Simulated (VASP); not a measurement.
# Na4TmSb (P4/mmm) in VASP: further runs

The runs below take Na4TmSb through relaxation of cell and atoms, single point, with PBE.

All numbers are computed with VASP 6.6.1; they aren't measurements. Logs are shortened: lines on timing, memory, paths and dates and some standing lists are left out, and cuts for length are marked.

### Step 1. The cell of the first run

Symmetry: P4/mmm, No. 123, tetragonal system. Conventional cell: a = 9.220 Å, b = 9.220 Å, c = 3.242 Å, α = 90.00°, β = 90.00°, γ = 90.00°. Na (site symmetry m2m) has 1 Sb at 3.03 Å and 2 Na at 3.24 Å and 1 Tm at 3.49 Å within 4.0 Å. Tm (site symmetry 4/mmm) has 2 Tm at 3.24 Å and 4 Na at 3.49 Å within 4.3 Å. Sb (site symmetry 4/mmm) has 4 Na at 3.03 Å and 2 Sb at 3.24 Å within 4.0 Å.

The cell was built from a structure type or drawn by symmetry, and may not be a known phase.

### Step 2. Relaxation of cell and atoms, PBE

The input, INCAR:

```
PREC = Accurate
ENCUT = 500
EDIFF = 1E-7
ISMEAR = 0
SIGMA = 0.1
LREAL = False
LASPH = True
NELM = 200
ALGO = Normal
ISIF = 3
LWAVE = False
LCHARG = False
GGA = PE
IBRION = 2
NSW = 90
EDIFFG = -0.04
GGA_COMPAT = False
NELMIN = 4
LMAXMIX = 6
```

The input, KPOINTS:

```
regular mesh
0
Gamma
  2 2 6
```

The input, POSCAR:

```
Na4TmSb
1.0
    9.2203399120      0.0000000000      0.0000000000
    0.0000000000      9.2203399120      0.0000000000
    0.0000000000      0.0000000000      3.2422077602
Na Tm Sb
4 1 1
Direct
    0.2679926196      0.2679926196      0.5000000000
    0.7320073804      0.7320073804      0.5000000000
    0.2679926196      0.7320073804      0.5000000000
    0.7320073804      0.2679926196      0.5000000000
    0.0000000000      0.0000000000      0.5000000000
    0.5000000000      0.5000000000      0.5000000000
```

Potentials or basis: VASP PAW PBE potentials, release 64 (Na_pv, Tm_3, Sb), 4f in core.

On the command line:

```sh
> cat potpaw_PBE.64/Na_pv/POTCAR potpaw_PBE.64/Tm_3/POTCAR potpaw_PBE.64/Sb/POTCAR > POTCAR
> mpirun -np 1 vasp_std > vasp.out
```

OUTCAR:

```text
PREC = Accurate
   ENCUT = 500
   EDIFF = 1E-7
   ISMEAR = 0
   LREAL = False
   LASPH = True
   NELM = 200
   ISIF = 3
   GGA = PE
   IBRION = 2
   NSW = 90
   EDIFFG = -0.04
   NELMIN = 4

 ion  position               nearest neighbor table
   1  0.268  0.268  0.500-   6 3.03
   2  0.732  0.732  0.500-   6 3.03
   3  0.268  0.732  0.500-   6 3.03
   4  0.732  0.268  0.500-   6 3.03
   5  0.000  0.000  0.500-
   6  0.500  0.500  0.500-   1 3.03   2 3.03   3 3.03   4 3.03

  LATTYP: Found a simple tetragonal cell.
 ALAT       =     9.2203399120
 C/A-ratio  =     0.3516364680

  Lattice vectors:

 A1 = (   9.2203399120,   0.0000000000,   0.0000000000)
 A2 = (   0.0000000000,   9.2203399120,   0.0000000000)
 A3 = (   0.0000000000,   0.0000000000,   3.2422077602)

Analysis of symmetry for initial positions (statically):
=====================================================================
 Subroutine PRICEL returns:
 Original cell was already a primitive cell.

 Routine SETGRP: Setting up the symmetry group for a
 simple tetragonal supercell.

 Subroutine GETGRP returns: Found 16 space group operations
 (whereof 16 operations were pure point group operations)
 out of a pool of 16 trial point group operations.

The static configuration has the point symmetry D_4h.

Analysis of symmetry for dynamics (positions and initial velocities):
=====================================================================
 Subroutine PRICEL returns:
 Original cell was already a primitive cell.

 Routine SETGRP: Setting up the symmetry group for a
 simple tetragonal supercell.

 Subroutine GETGRP returns: Found 16 space group operations
 (whereof 16 operations were pure point group operations)
 out of a pool of 16 trial point group operations.

The dynamic configuration has the point symmetry D_4h.

 Subroutine INISYM returns: Found 16 space group operations
 (whereof 16 operations are pure point group operations),
 and found     1 'primitive' translations

----------------------------------------------------------------------------------------

                                     Primitive cell

  volume of cell :     275.6352

  direct lattice vectors                    reciprocal lattice vectors
     9.220339912  0.000000000  0.000000000     0.108455871  0.000000000  0.000000000
     0.000000000  9.220339912  0.000000000     0.000000000  0.108455871  0.000000000
     0.000000000  0.000000000  3.242207760     0.000000000  0.000000000  0.308431808

  length of vectors
     9.220339912  9.220339912  3.242207760     0.108455871  0.108455871  0.308431808

  position of ions in fractional coordinates (direct lattice)
     0.267992620  0.267992620  0.500000000
     0.732007380  0.732007380  0.500000000
     0.267992620  0.732007380  0.500000000
     0.732007380  0.267992620  0.500000000
     0.000000000  0.000000000  0.500000000
     0.500000000  0.500000000  0.500000000

  ion indices of the primitive-cell ions
   primitive index   ion index
                 1           1
                 2           2
                 3           3
                 4           4
                 5           5
                 6           6

----------------------------------------------------------------------------------------

 KPOINTS: regular mesh

Automatic generation of k-mesh.
 Grid dimensions read from file:
 generate k-points for:    2    2    6

 Generating k-lattice:

  Cartesian coordinates                     Fractional coordinates (reciprocal lattice)
     0.054227936  0.000000000  0.000000000     0.500000000  0.000000000  0.000000000
     0.000000000  0.054227936  0.000000000     0.000000000  0.500000000  0.000000000
     0.000000000  0.000000000  0.051405301     0.000000000  0.000000000  0.166666667

  Length of vectors
     0.054227936  0.054227936  0.051405301

  Shift w.r.t. Gamma in fractional coordinates (k-lattice)
     0.000000000  0.000000000  0.000000000

 Subroutine IBZKPT returns following result:
 ===========================================

 Found     12 irreducible k-points:

[... 36 lines left out ...]
      2.47098      2.47098      1.62110        -0.008506     -0.008506      0.000000
      6.74936      6.74936      1.62110         0.008506      0.008506      0.000000
      2.47098      6.74936      1.62110        -0.008506      0.008506      0.000000
      6.74936      2.47098      1.62110         0.008506     -0.008506     -0.000000
      0.00000      0.00000      1.62110        -0.000000     -0.000000      0.000000
      4.61017      4.61017      1.62110        -0.000000     -0.000000      0.000000
 -----------------------------------------------------------------------------------
    total drift:                                0.000000     -0.000000      0.000000
[... 30 lines left out ...]
 POSITION                                       TOTAL-FORCE (eV/Angst)
 -----------------------------------------------------------------------------------
      2.47055      2.47055      1.61179        -0.015220     -0.015220      0.000000
      6.74972      6.74972      1.61179         0.015220      0.015220      0.000000
      2.47055      6.74972      1.61179        -0.015220      0.015220      0.000000
      6.74972      2.47055      1.61179         0.015220     -0.015220     -0.000000
      9.22027      9.22027      1.61179         0.000000      0.000000      0.000000
      4.61014      4.61014      1.61179         0.000000      0.000000      0.000000
 -----------------------------------------------------------------------------------
    total drift:                                0.000000      0.000000      0.000000

  FREE ENERGIE OF THE ION-ELECTRON SYSTEM (eV)
  ---------------------------------------------------
  free  energy   TOTEN  =       -11.6716495692 eV

  energy  without entropy=      -11.6080823786  energy(sigma->0) =      -11.63986597

--------------------------------------- Ionic step        3  -------------------------------------------

 number of electron      41.9999981 magnetization

 Free energy of the ion-electron system (eV)
  ---------------------------------------------------
  ext. energy  EPLUGINS =         0.00000000
  ---------------------------------------------------
  free energy    TOTEN  =       -11.67299412 eV

  energy without entropy =      -11.61022991  energy(sigma->0) =      -11.64161201

 E-fermi :   0.3232     XC(G=0):  -6.4065

 val. band max:        0.3218654411   @ k =   0.0000   0.0000   0.5000
 cond. band min:       0.3240999966   @ k =   0.5000   0.0000   0.3333
 fundamental gap:      0.0022345554
 Fermi energy:         0.3232359270

 k-point     1 :       0.0000    0.0000    0.0000
  band No.  band energies     occupation
      1     -26.1613      2.00000
      2     -26.1613      2.00000
      3     -25.5812      2.00000
      4     -24.4214      2.00000
      5     -24.4201      2.00000
      6     -24.4201      2.00000
[... 17 lines left out ...]
     24       0.3305      0.91796
     25       1.5280      0.00000

 k-point     2 :       0.5000    0.0000    0.0000
  band No.  band energies     occupation
      1     -26.1613      2.00000
      2     -26.1613      2.00000
      3     -25.5812      2.00000
      4     -24.4212      2.00000
      5     -24.4203      2.00000
      6     -24.4199      2.00000
[... 310 lines left out ...]
 VOLUME and BASIS-vectors are now :
 -----------------------------------------------------------------------------
  energy-cutoff  :      500.00
  volume of cell :      272.19
      direct lattice vectors                 reciprocal lattice vectors
     9.220189272  0.000000000 -0.000000000     0.108457643  0.000000000 -0.000000000
     0.000000000  9.220189272  0.000000000     0.000000000  0.108457643  0.000000000
     0.000000000  0.000000000  3.201757404     0.000000000  0.000000000  0.312328473

 POSITION                                       TOTAL-FORCE (eV/Angst)
 -----------------------------------------------------------------------------------
      2.47005      2.47005      1.60088        -0.023157     -0.023157      0.000000
      6.75014      6.75014      1.60088         0.023157      0.023157     -0.000000
      2.47005      6.75014      1.60088        -0.023157      0.023157     -0.000000
      6.75014      2.47005      1.60088         0.023157     -0.023157      0.000000
      0.00000      0.00000      1.60088        -0.000000     -0.000000      0.000000
      4.61009      4.61009      1.60088        -0.000000     -0.000000      0.000000
 -----------------------------------------------------------------------------------
    total drift:                                0.000000      0.000000     -0.000000

  FREE ENERGIE OF THE ION-ELECTRON SYSTEM (eV)
  ---------------------------------------------------
  free  energy   TOTEN  =       -11.6729941185 eV

  energy  without entropy=      -11.6102299064  energy(sigma->0) =      -11.64161201

 reached required accuracy - stopping structural energy minimisation
```

It took 2.4 min on 1 thread of AMD EPYC 9R45 (Zen 5), shared host; peak memory 0.37 GiB.

What came out:

```
Free energy                           : -11.6730 eV
Relaxed volume                        : 45.36 Å³/atom
Relaxed cell                          : a = 9.220 Å, b = 9.220 Å, c = 3.202 Å, α = 90.00°, β = 90.00°, γ = 90.00°
Space group after relaxing (to 0.1 Å) : P4/mmm (No. 123)
Energy gained by relaxing             : 0.8 meV/atom
Ionic steps                           : 3
Pressure after relaxing               : 0.0 GPa
Largest force after relaxing          : 0.033 eV/Å
Band gap on the k mesh                : zero (bands 21 and 22 overlap by 0.44 eV)
```

Forces in eV/Å, atoms in the order of the input:
```
Na  -0.023 -0.023  0.000
Na   0.023  0.023  0.000
Na  -0.023  0.023  0.000
Na   0.023 -0.023  0.000
Tm   0.000  0.000  0.000
Sb   0.000  0.000  0.000
```

The path:
| step | energy change (eV) | largest force (eV/Å) | pressure (GPa) | volume (Å³) |
| --- | --- | --- | --- | --- |
| 1 | 0.0000 | 0.0120 | -0.14 | 275.64 |
| 2 | -0.0032 | 0.0215 | -0.08 | 274.05 |
| 3 | -0.0046 | 0.0327 | 0.00 | 272.19 |

Final structure:
```
Na Tm Sb
1.0
     9.22019    0.00000    0.00000
     0.00000    9.22019    0.00000
     0.00000    0.00000    3.20176
Na Tm Sb
4 1 1
Direct
  0.26790 0.26790 0.50000
  0.73210 0.73210 0.50000
  0.26790 0.73210 0.50000
  0.73210 0.26790 0.50000
  0.00000 0.00000 0.50000
  0.50000 0.50000 0.50000
```

Caveat: spin-orbit coupling is left out, which moves the levels of the heavy elements; the 4f electrons are frozen in the core, so they carry no moment and show no levels.

### Step 3. Relaxation of cell and atoms, PBE

This run uses another cell than the first one, of 24.97 Å³/atom.

The input, INCAR:

```
SYSTEM = Na4TmSb
  PREC = Accurate
  ENCUT = 500
  EDIFF = 1E-7
  ISMEAR = 0
  SIGMA = 0.1
  LREAL = .False.
  LASPH = .True.
  NELM = 200
  ALGO = Normal
  ISIF = 3
  LWAVE = .False.
  LCHARG = .False.
  GGA = PE
  IBRION = 2
  NSW = 90
  EDIFFG = -0.04
  GGA_COMPAT = .False.
  NELMIN = 4
  LMAXMIX = 6
```

The input, KPOINTS:

```
Automatic mesh
0
Gamma
  4 4 4
  0 0 0
```

The input, POSCAR:

```
Na4TmSb
1.0
    6.3170449300      0.0000000000      0.0000000000
    0.0000000000      6.3170449300      0.0000000000
    0.0000000000      0.0000000000      3.7539616800
Na Tm Sb
4 1 1
Direct
    0.2719543000      0.2719543000      0.5000000000
    0.7280457000      0.7280457000      0.5000000000
    0.2719543000      0.7280457000      0.5000000000
    0.7280457000      0.2719543000      0.5000000000
    0.0000000000      0.0000000000      0.5000000000
    0.5000000000      0.5000000000      0.5000000000
```

Potentials or basis: VASP PAW PBE potentials, release 64 (Na_pv, Tm_3, Sb), 4f in core.

On the command line:

```sh
> cat potpaw_PBE.64/Na_pv/POTCAR potpaw_PBE.64/Tm_3/POTCAR potpaw_PBE.64/Sb/POTCAR > POTCAR
> mpirun -np 1 vasp_std > vasp.out
```

It took 14 min on 1 thread of AMD EPYC 9R45 (Zen 5), shared host; peak memory 0.26 GiB.

It converged, with:

```
Free energy                           : -11.0494 eV
Relaxed volume                        : 43.81 Å³/atom
Relaxed cell                          : a = 9.018 Å, b = 9.018 Å, c = 3.232 Å, α = 90.00°, β = 90.00°, γ = 90.00°
Space group after relaxing (to 0.1 Å) : P4/mmm (No. 123)
Energy gained by relaxing             : 2678.3 meV/atom
Ionic steps                           : 15
Pressure after relaxing               : -0.1 GPa
Largest force after relaxing          : 0.039 eV/Å
Band gap on the k mesh                : zero (bands 21 and 22 overlap by 0.38 eV)
```

Forces in eV/Å, atoms in the order of the input:
```
Na   0.028  0.028  0.000
Na  -0.028 -0.028  0.000
Na   0.028 -0.028  0.000
Na  -0.028  0.028  0.000
Tm   0.000  0.000  0.000
Sb   0.000  0.000  0.000
```

The path:
| step | energy change (eV) | largest force (eV/Å) | pressure (GPa) | volume (Å³) |
| --- | --- | --- | --- | --- |
| 1 | 0.0000 | 7.5067 | 36.96 | 149.80 |
| 2 | -14.8269 | 1.1086 | -0.81 | 295.41 |
| 3 | -14.4841 | 1.3278 | 2.26 | 241.09 |
| 4 | -14.8168 | 1.2135 | -0.32 | 285.38 |
| 5 | -15.2556 | 0.8851 | -0.72 | 283.16 |
| 6 | -15.5550 | 0.5943 | -1.30 | 279.55 |
| 7 | -15.3687 | 0.0473 | -1.79 | 269.21 |
| 8 | -15.6443 | 0.4289 | -1.51 | 276.97 |
| 9 | -15.8486 | 0.3563 | -0.19 | 253.14 |
| 10 | -15.8690 | 0.3147 | 0.45 | 243.23 |
| 11 | -15.9304 | 0.2811 | 0.47 | 244.31 |
| 12 | -16.0222 | 0.1005 | 0.74 | 247.18 |
| 13 | -16.0660 | 0.0782 | -0.18 | 264.55 |
| 14 | -16.0663 | 0.0800 | -0.11 | 263.09 |
| 15 | -16.0698 | 0.0390 | -0.05 | 262.86 |

Final structure:
```cif
data_structure
_symmetry_space_group_name_H-M 'P 1'
_symmetry_Int_Tables_number 1
_cell_length_a 9.0181
_cell_length_b 9.0181
_cell_length_c 3.2321
_cell_angle_alpha 90.000
_cell_angle_beta 90.000
_cell_angle_gamma 90.000
_cell_volume 262.86
loop_
_atom_site_label
_atom_site_type_symbol
_atom_site_fract_x
_atom_site_fract_y
_atom_site_fract_z
_atom_site_occupancy
Na1 Na 0.26498 0.26498 0.50000 1
Na2 Na 0.73502 0.73502 0.50000 1
Na3 Na 0.26498 0.73502 0.50000 1
Na4 Na 0.73502 0.26498 0.50000 1
Tm1 Tm 0.00000 0.00000 0.50000 1
Sb1 Sb 0.50000 0.50000 0.50000 1
```

Levels at points of the mesh, in eV from the Fermi level:
```tsv
k point	band 18	band 19	band 20	band 21	band 22	band 23	band 24	band 25
(0.00, 0.00, 0.00)	-2.43	-2.43	-0.44	-0.21	-0.21	-0.08	-0.07	1.32
(0.50, 0.00, 0.00)	-2.40	-2.25	-1.04	-0.54	-0.01	0.22	0.36	1.67
(0.50, 0.50, 0.00)	-2.53	-2.53	-0.36	-0.36	-0.30	-0.09	0.56	1.87
(0.00, 0.00, 0.50)	-0.10	-0.10	-0.05	-0.05	0.17	1.08	1.81	1.98
(0.50, 0.00, 0.50)	-0.26	-0.10	-0.06	-0.04	0.41	1.06	1.85	2.05
(0.50, 0.50, 0.50)	-0.13	-0.13	-0.07	-0.07	0.23	1.21	1.79	2.08
```

Caveat: the k points lie up to 0.49 Å⁻¹ apart in the final cell; the electronic state changed during the relaxation; the volume moved by over 15 % at a fixed basis, so the end points are rough; spin-orbit coupling is left out, which moves the levels of the heavy elements; the 4f electrons are frozen in the core, so they carry no moment and show no levels. Spin polarisation is off, so any magnetic state and its effect on volume and gap are missing.

### Step 4. Single point, PBE

This run uses another cell than the first one, of 45.73 Å³/atom.

The input, INCAR:

```
SYSTEM = Na4TmSb
ALGO     = Normal         ! electronic algorithm
EDIFF    = 1E-6           ! SCF threshold, eV
ENCUT    = 500            ! plane-wave cutoff, eV
GGA      = PE             ! functional
GGA_COMPAT= .False.      
ISIF     = 2              ! what is computed and relaxed
ISMEAR   = 0              ! smearing method
LASPH    = .True.         ! aspherical terms in the spheres
LCHARG   = .True.         ! write CHGCAR
LELF     = .True.         ! ELF
LMAXMIX  = 6              ! l up to which the mixer works
LREAL    = .False.        ! projectors in reciprocal space
LVHAR    = .True.       
LWAVE    = .False.        ! write WAVECAR
NBANDS   = 30             ! bands
NELM     = 200            ! most SCF steps
PREC     = Accurate       ! precision mode
SIGMA    = 0.1            ! smearing width, eV
```

The input, KPOINTS:

```
k-points
0
Gamma
  4 4 12
  0 0 0
```

The input, POSCAR:

```
Na4TmSb
1.0
    9.1820821508      0.0000000000      0.0000000000
    0.0000000000      9.1820821508      0.0000000000
    0.0000000000      0.0000000000      3.2545784731
Na Tm Sb
4 1 1
Direct
    0.2667288422      0.2667288422      0.5000000000
    0.7332711578      0.7332711578      0.5000000000
    0.2667288422      0.7332711578      0.5000000000
    0.7332711578      0.2667288422      0.5000000000
    0.0000000000      0.0000000000      0.5000000000
    0.5000000000      0.5000000000      0.5000000000
```

On the command line:

```sh
> cat potpaw_PBE.64/Na_pv/POTCAR potpaw_PBE.64/Tm_3/POTCAR potpaw_PBE.64/Sb/POTCAR > POTCAR
> mpirun -np 1 vasp_std > vasp.out
```

Run time: 4 min. Hardware: 1 thread of AMD EPYC 9R45 (Zen 5), shared host; peak memory 0.5 GiB.

Results (log left out):

```yaml
Free_energy: -11.5694 eV
Pressure: 0.0 GPa
Largest_force: 0.011 eV/Å
Band_gap_on_the_k_mesh: zero (bands 21 and 22 overlap by 0.40 eV)
```

Forces on the atoms (eV/Å):
```
Na   0.008  0.008  0.000
Na  -0.008 -0.008  0.000
Na   0.008 -0.008  0.000
Na  -0.008  0.008  0.000
Tm   0.000  0.000  0.000
Sb   0.000  0.000  0.000
```

Levels at points of the mesh, in eV from the Fermi level:
```
           k point  band 18  band 19  band 20  band 21  band 22  band 23  band 24  band 25
(0.00, 0.00, 0.00)    -2.33    -2.33    -0.51    -0.20    -0.20    -0.08     0.02     1.25
(0.50, 0.00, 0.00)    -2.30    -2.19    -0.99    -0.52    -0.10     0.21     0.41     1.67
(0.50, 0.50, 0.00)    -2.42    -2.42    -0.33    -0.33    -0.29    -0.19     0.60     1.79
(0.00, 0.00, 0.50)    -0.06    -0.06    -0.05    -0.05     0.17     1.09     1.77     1.97
(0.50, 0.00, 0.50)    -0.21    -0.06    -0.06    -0.05     0.39     1.07     1.81     2.02
(0.50, 0.50, 0.50)    -0.08    -0.08    -0.07    -0.07     0.23     1.21     1.75     2.05
```

Caveat: spin-orbit coupling is left out, which moves the levels of the heavy elements; the 4f electrons are frozen in the core, so they carry no moment and show no levels.

### Step 5. Overview

```tsv
task	cell	k mesh	gap on the mesh (eV)	pressure (GPa)	relaxed volume (Å³/atom)	largest force (eV/Å)
relaxation of cell and atoms	relaxed from a = 9.220, b = 9.220, c = 3.242 Å, 6 atoms, atomic positions A	2 × 2 × 6	none	0.0	45.36	0.03
relaxation of cell and atoms	relaxed from a = 6.317, b = 6.317, c = 3.754 Å, 6 atoms, atomic positions B	4 × 4 × 4	none	-0.1	43.81	0.04
single point	a = 9.182, b = 9.182, c = 3.255 Å, 6 atoms, atomic positions C	4 × 4 × 12	none	0.0	-	0.01
```

Alike in all rows: level PBE; potentials or basis VASP PAW PBE potentials, release 64 (Na_pv, Tm_3, Sb), 4f in core; no spin polarisation; cutoff (eV) 500; smearing gaussian 0.1 eV.

Caveats: some runs use coarse meshes; spin-orbit coupling is left out, which moves the levels of the heavy elements; the 4f electrons are frozen in the core, so they carry no moment and show no levels; the electronic state changed during the relaxation (at least some runs); the volume moved by over 15 % at a fixed basis, so the end points are rough (at least some runs).

Total energies depend on the potentials used, so only differences within one code and one set of settings carry meaning.
